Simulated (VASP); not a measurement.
These are PBEsol GGA, VASP's PBE PAW potentials (set 64) (plane waves; VASP 6.6.1) values and carry that method's errors.

Gaps are without spin-orbit coupling.

**Question.** Order these relaxed crystals by band gap, smallest first: BaMg2P2, P-3m1 (164); TlBiS2, R-3m (166); GaN, P6_3mc (186); Mg2SeS, P-4m2 (115).

**Answer.** TlBiS2, R-3m (166) (0.16 eV), BaMg2P2, P-3m1 (164) (1.04 eV), GaN, P6_3mc (186) (1.90 eV), Mg2SeS, P-4m2 (115) (2.71 eV)
